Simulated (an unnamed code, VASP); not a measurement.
# SrHfO3: VASP beside the unnamed code, part 2 of 2

Wanted: the spread between two codes on one cell, functional and k mesh. The structure shown is the end of the unnamed-code relaxation below.

VASP 6.6.1 and the unnamed code.

So far: Set-up; the unnamed code: relaxation, PBEsol; VASP: single point, PBEsol.

## Step 3: VASP: single point, PBEsol (continued)

Level of this step: VASP Kohn-Sham DFT of a periodic cell, PBEsol, VASP PAW PBE potentials, recommended; plane waves and PAW (Hf_pv, Sr_sv, O) (VASP).

Numbers of over 12 decimals in the logs are rounded to 6 here.

Parts of OUTCAR (step 3):

```text
 ion  position               nearest neighbor table
   1  0.500  0.500  0.500-   3 1.96   4 1.96   5 1.96   3 1.96   4 1.96   5 1.96   2 3.40   2 3.40
                             2 3.40   2 3.40   2 3.40   2 3.40   2 3.40   2 3.40
   2  0.000  0.000  0.000-   3 2.78   4 2.78   5 2.78   4 2.78   5 2.78   3 2.78   5 2.78   5 2.78
                             3 2.78   4 2.78   4 2.78   3 2.78   1 3.40   1 3.40   1 3.40   1 3.40
   3  0.500  0.500  0.000-   1 1.96   1 1.96   2 2.78   2 2.78   2 2.78   2 2.78
   4  0.500  0.000  0.500-   1 1.96   1 1.96   2 2.78   2 2.78   2 2.78   2 2.78
   5  0.000  0.500  0.500-   1 1.96   1 1.96   2 2.78   2 2.78   2 2.78   2 2.78

----------------------------------------------------------------------------------------

  volume of cell :      60.6640

  direct lattice vectors                    reciprocal lattice vectors
     3.929255729  0.000000000  0.000000000     0.254501124  0.000000000  0.000000000
     0.000000000  3.929255729  0.000000000     0.000000000  0.254501124  0.000000000
     0.000000000  0.000000000  3.929255729     0.000000000  0.000000000  0.254501124

 Following reciprocal coordinates:
            Coordinates               Weight
  0.000000  0.000000  0.000000      1.000000
  0.142857  0.000000  0.000000      6.000000
  0.285714  0.000000  0.000000      6.000000
  0.428571  0.000000  0.000000      6.000000
  0.142857  0.142857  0.000000     12.000000
  0.285714  0.142857  0.000000     24.000000
  0.428571  0.142857  0.000000     24.000000
  0.285714  0.285714  0.000000     12.000000
  0.428571  0.285714  0.000000     24.000000
  0.428571  0.428571  0.000000     12.000000
  0.142857  0.142857  0.142857      8.000000
  0.285714  0.142857  0.142857     24.000000
  0.428571  0.142857  0.142857     24.000000
  0.285714  0.285714  0.142857     24.000000
[...]
9     -11.2971      2.00000
     10     -11.1457      2.00000
     11      -1.1735      2.00000
     12      -0.4409      2.00000
     13       0.0407      2.00000
     14       0.4904      2.00000
     15       1.0729      2.00000
     16       1.7777      2.00000
     17       2.0074      2.00000
     18       2.0589      2.00000
     19       2.2883      2.00000
     20       8.7071      0.00000
     21       9.9615      0.00000
     22      10.0478      0.00000
     23      11.0762      0.00000
     24      11.1395      0.00000
     25      11.3775      0.00000
     26      11.9497      0.00000
     27      12.0825      0.00000

 k-point    14 :       0.2857    0.2857    0.1429
  band No.  band energies     occupation
      1     -29.5756      2.00000
      2     -24.8801      2.00000
      3     -24.8759      2.00000
      4     -24.7441      2.00000
      5     -13.7726      2.00000
      6     -12.8722      2.00000
      7     -12.8530      2.00000
      8     -11.6203      2.00000
      9     -11.4045      2.00000
     10     -11.1702      2.00000
     11      -0.7683      2.00000
     12      -0.0548      2.00000
     13       0.0516      2.00000
     14       0.2842      2.00000
     15       0.3261      2.00000
     16       1.5007      2.00000
     17       2.0525      2.00000
     18       2.1705      2.00000
     19       2.5331      2.00000
     20       9.2260      0.00000
     21       9.2618      0.00000
     22       9.7718      0.00000
     23      10.6673      0.00000
     24      10.9617      0.00000
     25      11.1928      0.00000
     26      12.1852      0.00000
     27      12.8709      0.00000

 k-point    15 :       0.4286    0.2857    0.1429
  band No.  band energies     occupation
      1     -29.5684      2.00000
      2     -24.9771      2.00000
      3     -24.8769      2.00000
      4     -24.7407      2.00000
      5     -13.7194      2.00000
      6     -12.8509      2.00000
      7     -12.5304      2.00000
      8     -11.6518      2.00000
      9     -11.2328      2.00000
     10     -11.1384      2.00000
     11      -1.2041      2.00000
     12      -1.0410      2.00000
     13      -0.0877      2.00000
     14      -0.0241      2.00000
     15       0.2806      2.00000
     16       1.6140      2.00000
     17       1.9411      2.00000
     18       2.1006      2.00000
     19       2.6741      2.00000
     20       9.6207      0.00000
     21      10.1612      0.00000
     22      10.2512      0.00000
     23      11.1716      0.00000
     24      11.5659      0.00000
     25      11.8780      0.00000
     26      12.0383      0.00000
     27      12.5602      0.00000

 k-point    16 :       0.4286    0.4286    0.1429
  band No.  band energies     occupation
      1     -29.5605      2.00000
      2     -24.9779      2.00000
      3     -24.9770      2.00000
      4     -24.7368      2.00000
      5     -13.4627      2.00000
      6     -12.6650      2.00000
      7     -12.6192      2.00000
      8     -11.6217      2.00000
      9     -11.1279      2.00000
     10     -11.0960      2.00000
     11      -1.4658      2.00000
     12      -1.2646      2.00000
     13      -1.0725      2.00000
     14      -0.0745      2.00000
     15      -0.0580      2.00000
     16       1.7621      2.00000
     17       1.9921      2.00000
     18       1.9987      2.00000
     19       3.0158      2.00000
     20      10.3070      0.00000
     21      10.3892      0.00000
     22      10.5863      0.00000
     23      10.8923      0.00000
     24      12.2579      0.00000
     25      12.4614      0.00000
     26      12.5370      0.00000
     27      12.8939      0.00000

------------------------ aborting loop because EDIFF is reached ----------------------------------------

  FORCE on cell =-STRESS in cart. coord.  units (eV):
  Direction    XX          YY          ZZ          XY          YZ          ZX
  --------------------------------------------------------------------------------------
  augment    39.92504    39.92504    39.92504     0.00000     0.00000     0.00000
  -------------------------------------------------------------------------------------
  Total       10.9015367     10.9015367     10.9015367     -0.0000000     -0.0000000      0.0000000
  in kB      287.9170722    287.9170722    287.9170722     -0.0000000     -0.0000000      0.0000000
  external PRESSURE =     287.9170722 kB  Pullay stress =       0.0000000 kB

 VOLUME and BASIS-vectors are now :
 -----------------------------------------------------------------------------
  energy-cutoff  :      520.00
  volume of cell :       60.66
      direct lattice vectors                 reciprocal lattice vectors
     3.929255729  0.000000000  0.000000000     0.254501124  0.000000000  0.000000000
     0.000000000  3.929255729  0.000000000     0.000000000  0.254501124  0.000000000
     0.000000000  0.000000000  3.929255729     0.000000000  0.000000000  0.254501124

 POSITION                                       TOTAL-FORCE (eV/Angst)
 -----------------------------------------------------------------------------------
      1.96463      1.96463      1.96463         0.000000      0.000000      0.000000
      0.00000      0.00000      0.00000         0.000000      0.000000      0.000000
      1.96463      1.96463      0.00000         0.000000      0.000000      0.000000
      1.96463      0.00000      1.96463         0.000000      0.000000      0.000000
      0.00000      1.96463      1.96463         0.000000      0.000000      0.000000
 -----------------------------------------------------------------------------------
    total drift:                                0.000000      0.000000     -0.000000

  FREE ENERGIE OF THE ION-ELECTRON SYSTEM (eV)
  ---------------------------------------------------
  free  energy   TOTEN  =       -44.4684510317 eV

  energy  without entropy=      -44.4684510316  energy(sigma->0) =      -44.46845103

[... 4 further parts left out ...]
```

The run ends at a pressure of 28.79 GPa.

## Step 4: Differences

Known differences besides the potentials themselves: the data sets hold 54 valence electrons in the unnamed code (on its PAW soft_1 files) and 38 in VASP; the cutoff is 600 eV in the unnamed code and 520 eV in VASP; the unnamed code makes its cores anew for this functional, VASP keeps those of its PBE data sets; the unnamed code's pressure holds a Pulay correction, VASP's none. Total energies have different zeros and are not compared.

The two programs side by side:

```tsv
quantity	unnamed code	VASP	difference
pressure (GPa)	30.00	28.79	+1.21
gap on the k mesh (eV)	3.766	3.902	-0.136
```

A gap on the mesh is an upper bound, since the band edges may lie between its points; neither run holds spin-orbit coupling, which can move the band edges of a compound of Hf.

## Step 5: Summary of results

```json
{
 "difference in gap on the k mesh (single point, PBEsol)": "-0.14 eV",
 "difference in pressure (single point, PBEsol)": "1.2 GPa"
}
```

The difference in gap on the k mesh is -0.14 eV (single point, PBEsol), beyond the 0.08 eV picked in this series as the mark of a large difference. The data sets hold unlike numbers of valence electrons (54 in the unnamed code and 38 in VASP), so part of the differences may come from the potentials. What causes the difference of the single point, PBEsol pair stays open here. How closely two codes agree says nothing of how well the functional describes the real material.

What the underlying runs cost (PBEsol, SrHfO3, 5 atoms, k-mesh 7×7×7), on shared hosts:

| program | run | cutoff | hardware | wall time |
| --- | --- | --- | --- | --- |
| VASP | SCF | 520 eV | 1 MPI rank of an x86-64 processor (model not recorded) | not given |
| unnamed code | cell relaxation and bands | 600 eV | 4 threads of Arm Neoverse V1 | 12 s |

[Lines on the potential files, build, host, timing and source positions are cut from VASP's logs without a mark.]

[Logs are printed without paths, hosts, clocks, repeated set-up lines and the standing remarks that a program may print on its own settings, such as how far it seeks lower states.]

[Hosts, paths, dates, database ids (printed as entryN), source tags and the programs' standing remarks are cut or masked in the printed files.]

[VASP runs that did not converge can be left out without a line of their own.]
